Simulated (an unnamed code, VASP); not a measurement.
# AlP in two plane-wave programs

One calculation is typed for both programs; each brings its own data sets. How far apart do they land? The cell is generated by rule, not measured, and may not be a known phase. The structure shown is the end of the unnamed-code relaxation below.

Method: plane waves, with VASP 6.6.1 beside it; PBEsol, in the unnamed code.

The structure was built from a prototype and need not be the compound's stable phase.

### Step 1. Starting point

The structure is tetragonal, space group I-4m2 (No. 119). The conventional cell has a = 3.896 Å, b = 3.896 Å, c = 5.427 Å, α = 90.00°, β = 90.00°, γ = 90.00°. Al has 4 P at 2.37 Å nearest. P has 4 Al at 2.37 Å nearest. Farther neighbours are not listed.

### Step 2. The unnamed code: relaxation, PBEsol

The unnamed code runs on its default PAW (the set named soft_2) files.

This run makes the geometry at which the two programs are then compared.

The input, input.yaml:

```yaml
crystal:
  lattice:
    - [3.896, 0.0, 0.0]
    - [0.0, 3.896, 0.0]
    - [0.0, 0.0, 5.5101567727]
  atoms:
    - { symbol: Al, position: [0.0, 0.0, 0.0] }
    - { symbol: P, position: [0.5, 0.0, 0.25] }
    - { symbol: Al, position: [0.5, 0.5, 0.5] }
    - { symbol: P, position: [0.0, 0.5, 0.75] }
kpoints:
  mp_grid: { grid: [6, 6, 4] }
scf:
  occupations: { method: fixed }
  max_iter: 120
hamiltonian:
  xc: pbesol
output: {}
relax:
  f_tol: 0.01
  max_steps: 40
  cell: { fix: [a, b, angles] }
```

Started as:

```
$ dft run input.yaml --threads 4 --pin off --max-ram 10240MiB --backend cpu --events-out ev --progress --plain --runs-dir out
```

Numbers of over 12 decimals in the logs are rounded to 6 here.

The log of the run:

```text
Engine: dft, aarch64-unknown-linux-gnu
Pseudopotentials: kind: paw
Pseudopotential: Al, paw, valence charge 3, recommended cutoff 420 eV (normal), Al.paw
Pseudopotential: P, paw, valence charge 5, recommended cutoff 420 eV (normal), P.paw
Functional definition: PBEsol
  exchange = pbesol_x
  correlation = pbesol_c
Crystal: 4 atoms, lattice volume = 83.638 Å³
Basis set: ecut = 420 eV, 1659 PW (Γ), exchange–correlation on 54×54×80 points (8 copies of the dense FFT grid, shifted against one another)
Bands: 12, of which v1, the nominal top of the filled ones, is band 8 counted from 1 (7 counted from 0)
Symmetry: 16 space group operations
Space group: I-4m2 (ITA 119), of the structure as read, at distance tolerance 4.4e-5 Å
k-points: 30 of 144 (time reversal used)
Non-local potential: Al, projectors of the file, l = 0: 2, l = 1: 2, l = 2: 1
Non-local potential: P, projectors of the file, l = 0: 2, l = 1: 2, l = 2: 2
PAW form: soft (Blöchl's): semilocal exchange-correlation on the pseudo side does not see the compensation charge
PAW frozen core: Al, regenerated for the run's functional, and the local potential with it (the file was generated under x = pbe(κ = 0.804, μ = 0.219515), c = pbe(β = 0.066725))
PAW frozen core: P, regenerated for the run's functional, and the local potential with it (the file was generated under x = pbe(κ = 0.804, μ = 0.219515), c = pbe(β = 0.066725))
PAW one-centre angular grid: Al, 110 points (default); XC on 64 Gauss nodes
PAW one-centre angular grid: P, 110 points (default); XC on 64 Gauss nodes
Initial density: superposition of atomic densities (neutral atoms: chi_scale 0, normalization atom), corrected by the library's trained network
Initial wavefunctions: pseudopotential atomic-orbital guess
Functional: x = pbesol(κ = 0.804, μ = 0.123457), c = pbesol(β = 0.046)
SCF iter   1: F=—  HF=-2531.460259 eV  |F-HF|=—  |Δ(HF+E_count)|=         —  Δρ=3.63e-3  dr2=2.02e-2  ethr=1.77e-3  ⟨swp⟩=5.6  Hψ=2247  notcnv=0  defer=54
preconditioner: auto → none  [insulator: Δε(μ)=1.433 eV  Ē_g=8.306 eV  n_scr=14 (ndim 8)  ℏωp=16.2 eV  f_vac=0.000  ε∞_Penn≈4.8]
SCF iter   2: F=—  HF=-2531.454676 eV  |F-HF|=—  |Δ(HF+E_count)|=   5.58e-3  Δρ=1.09e-3  dr2=1.05e-3  ethr=1.27e-4  ⟨swp⟩=2.6  Hψ=873  notcnv=0  defer=60
SCF iter   3: F=—  HF=-2531.454661 eV  |F-HF|=—  |Δ(HF+E_count)|=   1.54e-5  Δρ=4.22e-4  dr2=1.49e-4  ethr=6.55e-6  ⟨swp⟩=2.6  Hψ=594  notcnv=0  defer=60
SCF iter   4: F=—  HF=-2531.454687 eV  |F-HF|=—  |Δ(HF+E_count)|=   2.64e-5  Δρ=6.04e-5  dr2=1.99e-6  ethr=9.31e-7  ⟨swp⟩=2.1  Hψ=588  notcnv=0  defer=56
SCF iter   5: F=—  HF=-2531.454701 eV  |F-HF|=—  |Δ(HF+E_count)|=   1.36e-5  Δρ=3.78e-6  dr2=1.01e-8  ethr=1.24e-8  ⟨swp⟩=2.4  Hψ=571  notcnv=0  defer=53
SCF iter   6: F=-2531.454701 eV  HF=-2531.454701 eV  |F-HF|=4.55e-12  |Δ(HF+E_count)|=   1.10e-8  Δρ=4.69e-7  dr2=1.49e-10  ethr=6.34e-11  ⟨swp⟩=2.8  Hψ=1400  notcnv=0
SCF 1 converged in 6 iterations: F = -2531.454701 eV  dr2 = 1.49e-10
  greatest PAW one-centre occupation: 0.777 electrons in one spin orbital (limit 2), on the P atom at site 3 (counted from 0), in its partial waves of l = 0
relax step   1: F+E_penalty+E_count = -2531.45470106 eV  Δ(F+E_penalty+E_count) = +0.000e0 eV  max|allowed force component| = 2.689e-17 eV/Å  Δτ_max = 0.0000 Å  P = -1.783 GPa  Ω = 83.638 Å³  fix = [a, b, alpha, beta, gamma]  reactions: a -1.748, b -1.748 GPa  (6 SCF iters, dr2 threshold 1.00e-7 eV, accepted)
[...]
relax step   2: F+E_penalty+E_count = -2531.46200726 eV  Δ(F+E_penalty+E_count) = -7.306e-3 eV  max|allowed force component| = 1.735e-16 eV/Å  Δτ_max = 0.0000 Å  P = -0.754 GPa  Ω = 82.588 Å³  energy of the carried Pulay correction = +2.055e-4 eV  fix = [a, b, alpha, beta, gamma]  reactions: a -0.976, b -0.976 GPa  (4 SCF iters, dr2 threshold 4.00e-7 eV, accepted)
[...]
relax step   3: F+E_penalty+E_count = -2531.46225339 eV  Δ(F+E_penalty+E_count) = -2.461e-4 eV  max|allowed force component| = 1.318e-16 eV/Å  Δτ_max = 0.0000 Å  P = -0.541 GPa  Ω = 82.377 Å³  energy of the carried Pulay correction = +2.472e-4 eV  fix = [a, b, alpha, beta, gamma]  reactions: a -0.813, b -0.813 GPa  (4 SCF iters, dr2 threshold 2.41e-7 eV, accepted)
[...]
relax step   4: F+E_penalty+E_count = -2531.46205321 eV  Δ(F+E_penalty+E_count) = +2.002e-4 eV  max|allowed force component| = 1.457e-16 eV/Å  Δτ_max = 0.0000 Å  P = -0.546 GPa  Ω = 82.377 Å³  fix = [a, b, alpha, beta, gamma]  reactions: a -0.815, b -0.815 GPa  stress off target by 7.68e-3 GPa on what of the cell is left free  SCF on the basis re-selected at this cell (its energy is not comparable with the rows above)  (4 SCF iters)
basis re-selected at this cell: Δ(F+E_penalty+E_count) = +2.002e-4 eV, ΔP = -0.005 GPa vs the last step (what re-selecting the basis moved, of the pressure what is left beyond the Pulay correction that the steps carried, after the strain that the cell walked since its last selection, with what the two solves' SCF thresholds leave and, on support functions, any second-order correction that the steps lacked; it is no m [...]
SCF converged after 4 iterations
Free energy (F): -2531.462053 eV
Harris-Foulkes:  -2531.462053 eV  (|F-HF|=7.28e-12)
Internal energy: -2531.462053 eV  (E = F + TS)
E sigma→0 (E₀):  -2531.462053 eV
Fermi energy:    4.923658 eV
--- Per-component energies (eV) ---
  E_band       = 7.105358
  E_kinetic    = 186.604479
  E_local      = -165.883492  (includes V_loc(G=0)·N_el)
  E_nonlocal   = 89.589311
  E_hartree    = 49.626987
  E_xc         = -200.777723
  E_vxc        = -179.641615  (∫ρ·V_xc dr)
  E_paw        = -2018.084428  (= ΣΔE_a)
  E_vpaw       = -22.817318  (= ΣTr[D̂ρ^β])
  E_aug_tail   = 0.000001  (compensation charges beyond the density's cutoff)
  E_ewald      = -472.667660
  E_core_change = 0.130470  (= ΣΔE_core)
  E_smearing   = -0.000000  (= −TS)
  E_closure    = 0.000000  (closes the sum)
  Σ components = -2531.462053   (vs F -2531.462053, Δ=0.00e0)
--- Forces (eV/Å), atoms counted from 1 ---
  atom   1  Al    -0.00000000     0.00000000     0.00000000
  atom   2  P      0.00000000    -0.00000000    -0.00000000
  atom   3  Al    -0.00000000     0.00000000     0.00000000
  atom   4  P      0.00000000    -0.00000000    -0.00000000
  max |Σ_I F_I| component: 9.71e-17 eV/Å
--- Stress (GPa, compression-positive) ---
       -0.814854       0.000000       0.000000
        0.000000      -0.814854       0.000000
        0.000000       0.000000      -0.007681
  P = ⅓ Tr σ = -0.5458 GPa (-5.458 kbar)
--- Relaxed structure (3 steps of the walk, 3 accepted, 1 SCFs on fresh bases) ---
  F+E_penalty+E_count = -2531.46205321 eV   max|allowed force component| = 1.457e-16 eV/Å   (the final SCF, on the basis selected at the relaxed cell)
  cell:  # Å, volume = 82.3770 Å³
    - [3.896, 0.0, 0]
    - [0.0, 3.896, 0]
    - [0, 0, 5.427102]
  atoms:
    - { symbol: Al, position: [0, 0, 0] }
    - { symbol: P, position: [0.500000, 0, 0.25] }
    - { symbol: Al, position: [0.500000, 0.500000, 0.5] }
    - { symbol: P, position: [0, 0.500000, 0.75] }
```

The job ended after 3.4 s (4 threads of Arm Neoverse V1, shared host; peak memory 0.38 GiB).

The column dr2 measures how far the density is from self-consistency, as an energy; F and HF (Harris–Foulkes) agree once it is small.

### Step 3. VASP: single point, PBEsol

The same cell, functional and mesh now go to VASP, with its own data sets.

Lines of VASP's logs that name or quote its potential files are left out.

The input, INCAR:

```
SYSTEM = AlP
PREC = Accurate
ENCUT = 500
EDIFF = 1E-06
NELM = 120
ISMEAR = 0
SIGMA = 0.01
LREAL = .FALSE.
ALGO = Normal
GGA = PS
NBANDS = 14
LORBIT = 11
LWAVE = .FALSE.
LCHARG = .FALSE.
ISIF = 2
LASPH = .TRUE.
GGA_COMPAT = .FALSE.
EFERMI = MIDGAP
```

The input, POSCAR:

```
AlP
1.0
    3.8960000000      0.0000000000      0.0000000000
    0.0000000000      3.8960000000      0.0000000000
    0.0000000000      0.0000000000      5.4271020656
Al P
2 2
Direct
    0.0000000000      0.0000000000      0.0000000000
    0.5000000000      0.5000000000      0.5000000000
    0.5000000000      0.0000000000      0.2500000000
    0.0000000000      0.5000000000      0.7500000000
```

The input, KPOINTS:

```
Automatic mesh
0
Gamma
6 6 4
0 0 0
```

PAW data sets: Al and P (PBE family, release 64).

Started as:

```
$ mpirun -np 1 vasp_std
```

The log of the run:

```text
[banner, memory and clock lines left out]
running    1 mpi-ranks, on    1 nodes
 distrk:  each k-point on    1 cores,    1 groups
 distr:  one band on    1 cores,    1 groups

 POSCAR found type information on POSCAR AlP
 POSCAR found :  2 types and       4 ions
|                                                                             |
|               ----> ADVICE to this user running VASP <----                  |
|                                                                             |
|     You enforced a specific xc type in the INCAR file but a different       |
|     [... a line on the potential file left out ...]
|     I HOPE YOU KNOW WHAT YOU ARE DOING!                                     |
|                                                                             |

 LDA part: xc-table for (Slater+PW92), standard interpolation
 POSCAR, INCAR and KPOINTS ok, starting setup
 FFT: planning ... GRIDC
 FFT: planning ... GRID_SOFT
 FFT: planning ... GRID
 WAVECAR not read
 entering main loop
       N       E                     dE             d eps       ncg     rms          rms(c)
DAV:   1     0.348911000302E+02    0.34891E+02   -0.56663E+03   840   0.866E+02
DAV:   2    -0.196851110754E+02   -0.54576E+02   -0.49711E+02  1200   0.137E+02
DAV:   3    -0.226698246542E+02   -0.29847E+01   -0.29626E+01  1110   0.310E+01
DAV:   4    -0.227112436976E+02   -0.41419E-01   -0.41400E-01  1020   0.469E+00
DAV:   5    -0.227121614925E+02   -0.91779E-03   -0.91766E-03  1104   0.682E-01    0.612E+00
DAV:   6    -0.220936251864E+02    0.61854E+00   -0.89038E-01   936   0.439E+00    0.380E+00
DAV:   7    -0.219885546681E+02    0.10507E+00   -0.35492E-01   996   0.283E+00    0.164E+00
DAV:   8    -0.219837531351E+02    0.48015E-02   -0.27974E-02   954   0.925E-01    0.240E-01
DAV:   9    -0.219834752410E+02    0.27789E-03   -0.15142E-03  1032   0.239E-01    0.827E-02
DAV:  10    -0.219835840218E+02   -0.10878E-03   -0.16467E-04   992   0.831E-02    0.140E-02
DAV:  11    -0.219835829038E+02    0.11180E-05   -0.25867E-05  1022   0.265E-02    0.190E-02
DAV:  12    -0.219835826014E+02    0.30242E-06   -0.38877E-06   990   0.107E-02
   1 F= -.21983583E+02 E0= -.21983583E+02  d E =0.000000E+00
```

Hardware: 1 MPI rank of Intel Xeon Platinum 8488C (Sapphire Rapids), shared host.

From OUTCAR (step 3):

```text
ion  position               nearest neighbor table
   1  0.000  0.000  0.000-   3 2.37   4 2.37   4 2.37   3 2.37
   2  0.500  0.500  0.500-   3 2.37   4 2.37   3 2.37   4 2.37
   3  0.500  0.000  0.250-   1 2.37   2 2.37   2 2.37   1 2.37
   4  0.000  0.500  0.750-   1 2.37   2 2.37   1 2.37   2 2.37

  LATTYP: Found a simple tetragonal cell.
 ALAT       =     3.8960000000
 C/A-ratio  =     1.3929933433

 Subroutine GETGRP returns: Found  8 space group operations
 (whereof  8 operations were pure point group operations)

The static configuration has the point symmetry D_2d.

 Found     30 irreducible k-points:

   k-points           NKPTS =     30   k-points in BZ     NKDIM =     30   number of bands    NBANDS=     14

   dimension x,y,z NGX =    28 NGY =   28 NGZ =   40
   dimension x,y,z NGXF=    56 NGYF=   56 NGZF=   80

   ENCUT  =  500.0 eV  36.75 Ry    6.06 a.u.   7.10  7.10  9.89*2*pi/ulx,y,z

   NELECT =      16.0000    total number of electrons

 k-points in reciprocal lattice and weights: Automatic mesh
   0.00000000  0.00000000  0.00000000       0.007
   0.16666667  0.00000000  0.00000000       0.028
   0.33333333  0.00000000  0.00000000       0.028
   0.50000000  0.00000000  0.00000000       0.014
   0.16666667  0.16666667  0.00000000       0.028
   0.33333333  0.16666667  0.00000000       0.056
   0.50000000  0.16666667  0.00000000       0.028
   0.33333333  0.33333333  0.00000000       0.028
   0.50000000  0.33333333  0.00000000       0.028
[...]
0.50000000  0.33333333  0.50000000       0.028
   0.50000000  0.50000000  0.50000000       0.007

 average (electrostatic) potential at core
       1 -74.9083       2 -74.9083       3 -82.6351       4 -82.6351

 E-fermi :   5.1543

 k-point     1 :       0.0000    0.0000    0.0000
  band No.  band energies     occupation
    ...
      4       2.2574      2.00000
      5       2.2574      2.00000
      6       4.4034      2.00000
      7       4.4034      2.00000
      8       4.4722      2.00000
      9       5.8365      0.00000
     10       6.7058      0.00000
     11       7.5260      0.00000
     12       8.9101      0.00000
     13       8.9279      0.00000
    ...

 k-point     2 :       0.1667    0.0000    0.0000
  band No.  band energies     occupation
    ...
      4       1.4200      2.00000
      5       2.4249      2.00000
      6       3.1474      2.00000
      7       3.9848      2.00000
      8       4.3430      2.00000
      9       6.3545      0.00000
     10       7.9872      0.00000
     11       8.2582      0.00000
     12       8.9462      0.00000
     13       9.1186      0.00000
    ...

 k-point     3 :       0.3333    0.0000    0.0000
  band No.  band energies     occupation
    ...
      4       0.9232      2.00000
      5       1.3830      2.00000
      6       2.8407      2.00000
      7       2.8902      2.00000
      8       4.0704      2.00000
      9       7.0708      0.00000
     10       8.6103      0.00000
     11       9.4167      0.00000
     12       9.6572      0.00000
     13      10.4798      0.00000
    ...

  Total       -0.3995273     -0.3995273      0.0147436      0.0000000      0.0000000      0.0000000
  in kB       -7.7705389     -7.7705389      0.2867540      0.0000000      0.0000000      0.0000000
  external PRESSURE =      -5.0847746 kB  Pullay stress =       0.0000000 kB

  energy-cutoff  :      500.00
  volume of cell :       82.38
      direct lattice vectors                 reciprocal lattice vectors
     3.896000000  0.000000000  0.000000000     0.256673511  0.000000000  0.000000000
     0.000000000  3.896000000  0.000000000     0.000000000  0.256673511  0.000000000
     0.000000000  0.000000000  5.427102066     0.000000000  0.000000000  0.184260400

 POSITION                                       TOTAL-FORCE (eV/Angst)
 -----------------------------------------------------------------------------------
      0.00000      0.00000      0.00000        -0.000000      0.000000     -0.000000
      1.94800      1.94800      2.71355         0.000000      0.000000     -0.000000
      1.94800      0.00000      1.35678        -0.000000     -0.000000     -0.000000
      0.00000      1.94800      4.07033        -0.000000     -0.000000      0.000000
 -----------------------------------------------------------------------------------
    total drift:                               -0.000000     -0.000000      0.000000

  FREE ENERGIE OF THE ION-ELECTRON SYSTEM (eV)
  ---------------------------------------------------
  free  energy   TOTEN  =       -21.9835826014 eV

  energy  without entropy=      -21.9835826014  energy(sigma->0) =      -21.98358260

 total charge
# of ion       s       p       d       tot
------------------------------------------
    1        0.394   0.380   0.000   0.774
    2        0.394   0.380   0.000   0.774
    3        1.008   1.577   0.000   2.585
    4        1.008   1.577   0.000   2.585
--------------------------------------------------
tot          2.804   3.914   0.000   6.718

[... 3 further parts left out ...]
```

The run ends at a pressure of -0.51 GPa.

### Step 4. Side by side

Known differences besides the potentials themselves: fixed occupations in the unnamed code, narrow Gaussian smearing in VASP; the cutoff is 420 eV in the unnamed code and 500 eV in VASP; the unnamed code makes its cores anew for this functional, VASP keeps those of its PBE data sets; the unnamed code's pressure holds a Pulay correction, VASP's none. Total energies have different zeros and are not compared.

The two programs side by side:

```tsv
quantity	unnamed code	VASP	difference
pressure (GPa)	-0.55	-0.51	-0.04
gap on the k mesh (eV)	1.367	1.364	+0.003
```

A gap on the mesh is an upper bound, since the band edges may lie between its points.

### Step 5. Summary of results

```
difference in gap on the k mesh (single point, PBEsol) : 0.0025 eV
```

In words: The difference in gap on the k mesh is 0.0025 eV (single point, PBEsol), within the 0.08 eV picked in this series as the mark of a large difference. Such differences can come from data sets, numerical settings and the points named under the comparisons, not from the functional's error against experiment.

[Lines on the potential files, build, host, timing and source positions are cut from VASP's logs without a mark.]

[Logs are printed without paths, hosts, clocks, repeated set-up lines and the standing remarks that a program may print on its own settings, such as how far it seeks lower states.]

[Hosts, paths, dates, database ids (printed as entryN), source tags and the programs' standing remarks are cut or masked in the printed files.]

[VASP runs that did not converge can be left out without a line of their own.]
